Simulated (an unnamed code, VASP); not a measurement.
**SiTe2: VASP beside the unnamed code**

Aim: how closely do two programs agree when they are given the same cell, functional and k mesh? Of the first pair: The structure shown is the start of the unnamed-code relaxation below; VASP solves that cell, so the two are compared at the walk's first step.

Program: the unnamed code. Level of theory: plane waves, with VASP 6.6.1 beside it; PBE. Results are calculated unless marked as measured.

### Step 1. Set-up

The cell holds 3 atoms: 1 Si and 2 Te. Cell: a = 3.757 Å, b = 3.624 Å, c = 31.000 Å, α = 90.0°, β = 90.0°, γ = 121.2°. Vacuum lies along c.

### Step 2. The unnamed code: relaxation, PBE

The unnamed code runs on its PAW soft_1 files.

The two programs are compared at the cell with which this relaxation starts, whose forces are those of its first step.

input.yaml reads:

```yaml
crystal:
  lattice:
    - [3.756943302, 0.0, 0.0]
    - [-1.878471651, 3.0986746096, 0.0]
    - [0.0, 0.0, 31.0]
  atoms:
    - { symbol: Si, position: [0.3301270734, 0.6602541468, 0.3225806452] }
    - { symbol: Te, position: [0.6682697966, 0.3365395933, 0.3833212737] }
    - { symbol: Te, position: [0.6682697966, 0.3365395933, 0.2618400167] }
  periodic: [true, true, false]
kpoints:
  mp_grid: { grid: [15, 15, 1] }
hamiltonian:
  xc: pbe
  pseudopotentials: { kind: paw, paw: { folder: soft_1 } }
scf:
  occupations: { method: methfessel_paxton, width: 0.2 }
output:
  forces: true
  stress: true
  eigenvalues: true
relax:
  adjacent_minimum: "off"
  f_tol: 0.001
  max_steps: 60
```

On the command line:

```sh
$ dft run input.yaml --threads 4 --pin off --max-ram 16384MiB --backend cpu --events-out ev --progress --plain --runs-dir out
```

Numbers of over 12 decimals in the logs are rounded to 6 here.

The log of the run:

```text
Warning: output.stress: scf.convergence.dr2_threshold = 1e-9 eV (the default of a walk held to its f_tol) is looser than the 3e-10 eV advised for a printed stress (1e-10 eV for each atom of the cell: 3). What an SCF threshold leaves in a stress goes as its square root, and in the free energy as the threshold itself, and one threshold admits the most on a small cell: [figures from the program's tests cut] Every solve  [...]
Engine: dft, aarch64-unknown-linux-gnu
Pseudopotentials: kind: paw
Pseudopotential: Si, paw, valence charge 4, recommended cutoff 420 eV (normal), soft_1/Si.paw
Pseudopotential: Te, paw, valence charge 16, recommended cutoff 420 eV (normal), soft_1/Te.paw
Functional definition: PBE
  parameter kappa = 0.804
  parameter beta = 0.066725
  exchange = pbe_x(kappa = kappa, mu = beta*pi^2/3)
  correlation = pbe_c(beta = beta)
Crystal: 3 atoms, lattice volume = 360.888 Å³
Basis set: ecut = 420 eV, 6991 PW (Γ), exchange–correlation on 54×50×432 points (8 copies of the dense FFT grid, shifted against one another)
Bands: 22, of which v1, the nominal top of the filled ones, is band 18 counted from 1 (17 counted from 0)
Symmetry: 4 space group operations
Space group: Amm2 (ITA 38), of the structure as read, at distance tolerance 7.1e-5 Å
k-points: 64 of 225 (time reversal used)
Non-local potential: Si, projectors of the file, l = 0: 2, l = 1: 2, l = 2: 1
Non-local potential: Te, projectors of the file, l = 0: 2, l = 1: 2, l = 2: 2, l = 3: 1
PAW form: soft (Blöchl's): semilocal exchange-correlation on the pseudo side does not see the compensation charge
PAW one-centre angular grid: Si, 110 points (default); XC on 64 Gauss nodes
PAW one-centre angular grid: Te, 590 points (default); XC on 64 Gauss nodes
Initial density: superposition of atomic densities (neutral atoms: chi_scale 0, normalization atom)
Initial wavefunctions: pseudopotential atomic-orbital guess
Functional: x = pbe(κ = 0.804, μ = 0.219515), c = pbe(β = 0.066725)
iter 1 solved again at ethr=1.28e-3 eV; its pass at ethr=3.10e-3 eV (dr2=4.61e-1 eV) is discarded
SCF iter   1: F=—  HF=-14595.074102 eV  |F-HF|=—  |Δ(HF+E_count)|=         —  Δρ=8.23e-3  dr2=4.76e-1  ethr=1.28e-3  ⟨swp⟩=1.7  Hψ=13026  notcnv=0
preconditioner: auto → LDOS  [metal: Δε(μ)=0.026 eV  Ē_g=7.787 eV  σ=0.200 eV  W_gap=0.11  n_scr=18 (ndim 8)  ℏωp=7.8 eV  f_vac=0.733  D(μ)=1.65/eV (n_scr^D=8)  β→1.0]
SCF iter   2: F=—  HF=-14595.014040 eV  |F-HF|=—  |Δ(HF+E_count)|=   6.01e-2  S|Δr|=    0.00e0  Δρ=2.64e-3  dr2=1.01e-1  ethr=1.28e-3  ⟨swp⟩=3.6  Hψ=2951  notcnv=0  defer=2
SCF iter   3: F=—  HF=-14595.001054 eV  |F-HF|=—  |Δ(HF+E_count)|=   1.30e-2  S|Δr|=    0.00e0  Δρ=1.16e-3  dr2=1.24e-2  ethr=2.81e-4  ⟨swp⟩=3.6  Hψ=3504  notcnv=0  defer=6
SCF iter   4: F=—  HF=-14594.998548 eV  |F-HF|=—  |Δ(HF+E_count)|=   2.51e-3  S|Δr|=    0.00e0  Δρ=1.58e-4  dr2=2.29e-4  ethr=3.45e-5  ⟨swp⟩=3.8  Hψ=3193  notcnv=0  defer=6
SCF iter   5: F=—  HF=-14594.998553 eV  |F-HF|=—  |Δ(HF+E_count)|=   5.29e-6  S|Δr|=    0.00e0  Δρ=4.23e-5  dr2=1.38e-5  ethr=6.36e-7  ⟨swp⟩=3.7  Hψ=2964  notcnv=0  defer=6
SCF iter   6: F=—  HF=-14594.998610 eV  |F-HF|=—  |Δ(HF+E_count)|=   5.71e-5  S|Δr|=    0.00e0  Δρ=7.61e-6  dr2=2.51e-7  ethr=3.84e-8  ⟨swp⟩=3.8  Hψ=3270  notcnv=0  defer=6
iter 7 did not close the SCF: its close was put off until two iterations running show no level that it waits for move by more than its bar (scf_convergence_deferred on its scf_iter line)
SCF iter   7: F=-14594.998610 eV  HF=-14594.998610 eV  |F-HF|=4.07e-8  |Δ(HF+E_count)|=   3.26e-7  S|Δr|=    0.00e0  Δρ=2.24e-6  dr2=1.91e-8  ethr=2.78e-10  ⟨swp⟩=14.4  Hψ=10144  notcnv=0
iter 8 did not close the SCF: its close was put off until two iterations running show no level that it waits for move by more than its bar (scf_convergence_deferred on its scf_iter line)
SCF iter   8: F=-14594.998610 eV  HF=-14594.998610 eV  |F-HF|=3.42e-9  |Δ(HF+E_count)|=   4.12e-8  S|Δr|=    0.00e0  Δρ=9.25e-7  dr2=3.28e-9  ethr=5.29e-11  ⟨swp⟩=3.3  Hψ=5916  notcnv=0
SCF iter   9: F=-14594.998610 eV  HF=-14594.998610 eV  |F-HF|=1.50e-9  |Δ(HF+E_count)|=   3.12e-9  S|Δr|=    0.00e0  Δρ=2.05e-7  dr2=1.30e-10  ethr=9.12e-12  ⟨swp⟩=2.9  Hψ=5408  notcnv=0
SCF 1 converged in 9 iterations: F = -14594.998610 eV  dr2 = 1.30e-10
  greatest PAW one-centre occupation: 0.998 electrons in one spin orbital (limit 2), on the Te atom at site 2 (counted from 0), in its partial waves of l = 2
relax step   1: F+E_penalty+E_count = -14594.99861042 eV  Δ(F+E_penalty+E_count) = +0.000e0 eV  max|allowed force component| = 3.458e-2 eV/Å  Δτ_max = 0.0000 Å  (9 SCF iters, dr2 threshold 1.00e-7 eV, accepted)
[...]
relax step   2: F+E_penalty+E_count = -14594.99873934 eV  Δ(F+E_penalty+E_count) = -1.289e-4 eV  max|allowed force component| = 2.324e-2 eV/Å  Δτ_max = 0.0098 Å  (6 SCF iters, dr2 threshold 7.48e-8 eV, accepted)
[...]
relax step   3: F+E_penalty+E_count = -14594.99882766 eV  Δ(F+E_penalty+E_count) = -8.832e-5 eV  max|allowed force component| = 4.127e-3 eV/Å  Δτ_max = 0.0038 Å  (5 SCF iters, dr2 threshold 3.38e-8 eV, accepted)
[...]
relax step   4: F+E_penalty+E_count = -14594.99882955 eV  Δ(F+E_penalty+E_count) = -1.893e-6 eV  max|allowed force component| = 2.945e-3 eV/Å  Δτ_max = 0.0004 Å  (4 SCF iters, accepted)
[...]
relax step   5: F+E_penalty+E_count = -14594.99883150 eV  Δ(F+E_penalty+E_count) = -1.951e-6 eV  max|allowed force component| = 9.327e-5 eV/Å  Δτ_max = 0.0009 Å  (4 SCF iters, accepted)
SCF converged after 4 iterations
Stability not checked: this state was not tested for a lower state beside it, because cold or Methfessel-Paxton smearing, or corrected tetrahedra, fill the levels in a way that the test cannot read (fill_not_monotonic; see scf.lower_state_search)
Free energy (F): -14594.998832 eV
Harris-Foulkes:  -14594.998831 eV  (|F-HF|=2.38e-9)
Internal energy: -14595.004616 eV  (E = F + TS)
E sigma→0 (E₀):  -14595.000278 eV
Entropy (-TS):   0.005784 eV (1.928 meV/atom)
Fermi energy:    -5.055795 eV
--- Per-component energies (eV) ---
  E_band       = -993.959763
  E_kinetic    = 381.477162
  E_local      = -60055.262082  (includes V_loc(G=0)·N_el)
  E_nonlocal   = 152.185557
  E_hartree    = 29783.144192
  E_xc         = -300.166698
  E_vxc        = -249.805571  (∫ρ·V_xc dr)
  E_paw        = -9850.946050  (= ΣΔE_a)
  E_vpaw       = -788.843942  (= ΣTr[D̂ρ^β])
  E_aug_tail   = 0.000217  (compensation charges beyond the density's cutoff)
  E_ewald      = 25294.563087
  E_smearing   = 0.005784  (= −TS)
  E_closure    = -0.000000  (closes the sum)
  Σ components = -14594.998832   (vs F -14594.998832, Δ=0.00e0)
--- Forces (eV/Å), atoms counted from 1 ---
  atom   1  Si     0.00000000    -0.00009134     0.00000000
  atom   2  Te     0.00000000     0.00004856     0.00006507
  atom   3  Te     0.00000000     0.00004856    -0.00006507
  max |Σ_I F_I| component: 5.77e-6 eV/Å
--- 2D stress c σ (N/m, compression-positive) ---
       -2.034626       0.000000       0.000000
        0.000000      -1.359819       0.000000
        0.000000       0.000000       0.000000
  P = ½ c Tr σ = -1.6972 N/m
--- Band table (eV; the first three rows and the last of 64) ---
  k-point 0: bands = [... 14 lower, -5.0041, -4.5803, -3.9110, -3.7698, -3.4238, -1.8674 (-1.8674°), -1.5648, -1.0082]
  k-point 1: bands = [... 14 lower, -5.2920, -5.1692, -3.9009, -3.8823, -3.5566, -1.7780 (-1.7780°), -1.7126, -0.8378]
  k-point 2: bands = [... 14 lower, -6.4048, -5.5561, -4.9058, -4.1718, -3.4821, -2.0879, -1.3996, -0.6154]
  k-point 63: bands = [... 14 lower, -8.8111, -8.3329, -6.7374, -5.8223, -4.7444, -2.7046, -0.7982, -0.6377]
  ° read free of the cell's end (the report's vacuum.weakly_bound_levels)
--- Relaxed structure (5 steps of the walk, 5 accepted, 0 SCFs on fresh bases) ---
  F+E_penalty+E_count = -14594.99883150 eV   max|allowed force component| = 9.327e-5 eV/Å
  cell:  # Å, volume = 360.8879 Å³
    - [3.756943302, 0.0, 0.0]
    - [-1.878471651, 3.0986746096, 0.0]
    - [0.0, 0.0, 31.0]
  atoms:
    - { symbol: Si, position: [0.329710, 0.659421, 0.322581] }
    - { symbol: Te, position: [0.668478, 0.336956, 0.383130] }
    - { symbol: Te, position: [0.668478, 0.336956, 0.262031] }
```

It took 59 s on 4 threads of Arm Neoverse V2, shared host; peak memory 0.9 GiB.

In the SCF lines HF is the Harris–Foulkes energy and dr2 the Hartree energy of the density residual, in eV; the loop may stop once dr2 is under the threshold and the program's other checks hold. Hψ counts applications of the Hamiltonian.

### Step 3. VASP: single point, PBE, start cell, pair 1

The same cell, functional, mesh and smearing now go to VASP, with its own data sets.

Lines of VASP's logs that name or quote its potential files are left out.

INCAR reads:

```
SYSTEM = SiTe2
PREC = Accurate
ENCUT = 400
EDIFF = 1E-06
NELM = 120
ISMEAR = 1
SIGMA = 0.2
LREAL = .FALSE.
ALGO = Normal
GGA = PE
NBANDS = 14
LORBIT = 11
LWAVE = .FALSE.
LCHARG = .FALSE.
ISIF = 2
LDIPOL = .TRUE.
IDIPOL = 3
DIPOL = 0.5 0.5 0.323
LVHAR = .TRUE.
LASPH = .TRUE.
GGA_COMPAT = .FALSE.
NELMDL = -8
KPAR = 2
```

POSCAR reads:

```
SiTe2
1.0
    3.7569433020      0.0000000000      0.0000000000
   -1.8784716510      3.0986746096      0.0000000000
    0.0000000000      0.0000000000     31.0000000000
Si Te
1 2
Direct
    0.3301271120      0.6602542241      0.3225806452
    0.6682698462      0.3365396924      0.3833212581
    0.6682698462      0.3365396924      0.2618400323
```

KPOINTS reads:

```
Automatic mesh
0
Gamma
15 15 1
0 0 0
```

Potentials, in the order of the species: Si and Te (PBE family, release 64).

On the command line:

```sh
$ mpirun -np 2 vasp_std
```

The log of the run:

```text
[banner, memory and clock lines left out]
running    2 mpi-ranks, on    1 nodes
 distrk:  each k-point on    1 cores,    2 groups
 distr:  one band on    1 cores,    1 groups

 POSCAR found type information on POSCAR SiTe
 POSCAR found :  2 types and       3 ions
 LDA part: xc-table for (Slater+PW92), standard interpolation
 POSCAR, INCAR and KPOINTS ok, starting setup
 FFT: planning ... GRIDC
 FFT: planning ... GRID_SOFT
 FFT: planning ... GRID
 WAVECAR not read
 entering main loop
       N       E                     dE             d eps       ncg     rms          rms(c)
DAV:   1     0.929827623698E+02    0.92983E+02   -0.38464E+03  1792   0.617E+02
DAV:   2    -0.172306663189E+01   -0.94706E+02   -0.87788E+02  2904   0.116E+02
DAV:   3    -0.105973648461E+02   -0.88743E+01   -0.87253E+01  2378   0.438E+01
DAV:   4    -0.108505077449E+02   -0.25314E+00   -0.25275E+00  2376   0.930E+00
DAV:   5    -0.108590216762E+02   -0.85139E-02   -0.85136E-02  2938   0.179E+00
DAV:   6    -0.108591079862E+02   -0.86310E-04   -0.86310E-04  2506   0.148E-01
DAV:   7    -0.108591123841E+02   -0.43979E-05   -0.43977E-05  2942   0.308E-02
DAV:   8    -0.108591124503E+02   -0.66227E-07   -0.66052E-07  2002   0.309E-03    0.791E+00
DAV:   9    -0.107963387882E+02    0.62774E-01   -0.73622E-02  2254   0.194E+00    0.440E+00
DAV:  10    -0.107857868174E+02    0.10552E-01   -0.45466E-02  2416   0.123E+00    0.534E-01
DAV:  11    -0.107856615592E+02    0.12526E-03   -0.41605E-03  2394   0.404E-01    0.300E-01
DAV:  12    -0.107855110002E+02    0.15056E-03   -0.47131E-04  2710   0.131E-01    0.126E-01
DAV:  13    -0.107853951396E+02    0.11586E-03   -0.18364E-04  2440   0.735E-02    0.319E-02
DAV:  14    -0.107854128234E+02   -0.17684E-04   -0.19932E-05  2206   0.254E-02    0.165E-02
DAV:  15    -0.107854497847E+02   -0.36961E-04   -0.12804E-05  2128   0.166E-02    0.174E-02
DAV:  16    -0.107855308643E+02   -0.81080E-04   -0.15633E-05  1936   0.154E-02    0.506E-03
DAV:  17    -0.107856010759E+02   -0.70212E-04   -0.10592E-05  2116   0.113E-02    0.435E-03
DAV:  18    -0.107856317747E+02   -0.30699E-04   -0.20535E-06  2216   0.524E-03    0.130E-03
DAV:  19    -0.107856505333E+02   -0.18759E-04   -0.33305E-07  1736   0.219E-03    0.106E-03
DAV:  20    -0.107856556228E+02   -0.50895E-05   -0.17006E-07  1804   0.128E-03    0.674E-04
DAV:  21    -0.107856602524E+02   -0.46296E-05   -0.77448E-08  1698   0.850E-04    0.200E-04
DAV:  22    -0.107856615763E+02   -0.13239E-05   -0.26713E-08  1770   0.473E-04    0.135E-04
DAV:  23    -0.107856628767E+02   -0.13004E-05   -0.19452E-08  1720   0.395E-04    0.827E-05
DAV:  24    -0.107856634383E+02   -0.56157E-06   -0.64678E-09  1666   0.265E-04
   1 F= -.10785663E+02 E0= -.10787607E+02  d E =0.583110E-02
```

Parts of OUTCAR (step 3):

```text
ion  position               nearest neighbor table
   1  0.330  0.660  0.323-   2 2.82   3 2.82   2 2.84   3 2.84   2 2.84   3 2.84
   2  0.668  0.337  0.383-   1 2.82   1 2.84   1 2.84
   3  0.668  0.337  0.262-   1 2.82   1 2.84   1 2.84

  LATTYP: Found a base centered orthorhombic cell.
 ALAT       =     3.7569433020
 B/A-ratio  =     1.6495721977
 C/A-ratio  =     8.2513888308

 Subroutine GETGRP returns: Found  4 space group operations
 (whereof  2 operations were pure point group operations)

The static configuration has the point symmetry C_1h.
 The point group associated with its full space group is C_2v.

 Found     64 irreducible k-points:

   k-points           NKPTS =     64   k-points in BZ     NKDIM =     64   number of bands    NBANDS=     14

   dimension x,y,z NGX =    28 NGY =   24 NGZ =  210
   dimension x,y,z NGXF=    56 NGYF=   48 NGZF=  420

   ENCUT  =  400.0 eV  29.40 Ry    5.42 a.u.   6.13  5.91 50.55*2*pi/ulx,y,z

   NELECT =      16.0000    total number of electrons

 k-points in reciprocal lattice and weights: Automatic mesh
   0.00000000  0.00000000  0.00000000       0.004
   0.06666667  0.00000000  0.00000000       0.018
   0.13333333 -0.00000000  0.00000000       0.018
   0.20000000 -0.00000000  0.00000000       0.018
   0.26666667 -0.00000000  0.00000000       0.018
   0.33333333 -0.00000000  0.00000000       0.018
   0.40000000  0.00000000  0.00000000       0.018
   0.46666667  0.00000000  0.00000000       0.018
   0.00000000  0.06666667  0.00000000       0.009
[...]
0.00000000  0.46666667  0.00000000       0.009
   0.06666667  0.46666667  0.00000000       0.009

 dipolmoment           0.000000      0.000000      0.000003 electrons x Angstroem

 average (electrostatic) potential at core
       1 -92.3392       2 -96.8381       3 -96.8381

 E-fermi :  -2.4796

 k-point     1 :       0.0000    0.0000    0.0000
  band No.  band energies     occupation
      1     -15.3966      2.00000
      2     -14.2172      2.00000
      3      -9.1938      2.00000
      4      -5.0815      2.00000
      5      -2.4017      0.39290
      6      -1.9933     -0.00313
      7      -1.3520     -0.00000
      8      -1.1846     -0.00000
      9      -0.8451     -0.00000
    ...

 k-point     2 :       0.0667    0.0000    0.0000
  band No.  band energies     occupation
      1     -15.3425      2.00000
      2     -14.1688      2.00000
      3      -9.1592      2.00000
      4      -5.0386      2.00000
      5      -3.0293      2.00071
      6      -2.2107     -0.06719
      7      -1.6037     -0.00000
      8      -0.9946     -0.00000
      9      -0.9764     -0.00000
     10       0.6528     -0.00000
    ...

 k-point     3 :       0.1333   -0.0000    0.0000
  band No.  band energies     occupation
    ...
      3      -9.0661      2.00000
      4      -4.9236      2.00000
      5      -4.1313      2.00000
      6      -2.5808      1.74668
      7      -2.5593      1.61891
      8      -1.2465     -0.00000
      9      -0.7872     -0.00000
     10       0.4319     -0.00000
     11       1.3516     -0.00000
     12       2.0120      0.00000
    ...

  Total       -1.5336883     -1.0453275     -0.1178697      0.0000000      0.0000000      0.0000000
  in kB       -6.8088753     -4.6407763     -0.5232875      0.0000000      0.0000000      0.0000000
  external PRESSURE =      -3.9909797 kB  Pullay stress =       0.0000000 kB

  energy-cutoff  :      400.00
  volume of cell :      360.89
      direct lattice vectors                 reciprocal lattice vectors
     3.756943302  0.000000000  0.000000000     0.266173833  0.161359311  0.000000000
    -1.878471651  3.098674610  0.000000000     0.000000000  0.322718622  0.000000000
     0.000000000  0.000000000 31.000000000     0.000000000  0.000000000  0.032258065

 POSITION                                       TOTAL-FORCE (eV/Angst)
 -----------------------------------------------------------------------------------
     -0.00000      2.04591     10.00000         0.000000     -0.008048      0.000000
      1.87847      1.04283     11.88296        -0.000000      0.004024     -0.028431
      1.87847      1.04283      8.11704        -0.000000      0.004024      0.028431
 -----------------------------------------------------------------------------------
    total drift:                                0.000000      0.000041      0.000020

  FREE ENERGIE OF THE ION-ELECTRON SYSTEM (eV)
  ---------------------------------------------------
  free  energy   TOTEN  =       -10.7856634383 eV

  energy  without entropy=      -10.7914945405  energy(sigma->0) =      -10.78760714

 vacuum level on the upper side and lower side of the slab         2.576         2.576

 total charge
# of ion       s       p       d       tot
------------------------------------------
    1        0.858   0.641   0.000   1.499
    2        1.408   1.851   0.040   3.299
    3        1.408   1.851   0.040   3.299
--------------------------------------------------
tot          3.675   4.342   0.080   8.097

[... 3 further parts left out ...]
```

The run ends at a pressure of -0.40 GPa, with forces up to 0.029 eV/Å.

### Step 4. Differences

Known differences besides the potentials themselves: the unnamed code cuts the interaction across the vacuum, VASP repeats the sheet with a dipole correction (LDIPOL); the data sets hold 36 valence electrons in the unnamed code (on its PAW soft_1 files) and 16 in VASP; the cutoff is 420 eV in the unnamed code and 400 eV in VASP. Total energies have different zeros and are not compared.

The largest component of a force difference here is 6 meV/Å. Where the cell holds vacuum, a pressure given here is an average over it and none of the material.

### Step 5. The unnamed code: relaxation, PBE

This run makes the geometry at which the two programs are then compared.

The structure compared here is the end of the unnamed-code relaxation.

This is the run of step 2 again, met here at its other cell.

[end of part 1 of 2]

[Lines on the potential files, build, host, timing and source positions are cut from VASP's logs without a mark.]

[Logs are printed without paths, hosts, clocks, repeated set-up lines and the standing remarks that a program may print on its own settings, such as how far it seeks lower states.]

[Hosts, paths, dates, database ids (printed as entryN), source tags and the programs' standing remarks are cut or masked in the printed files.]

[VASP runs that did not converge can be left out without a line of their own.]
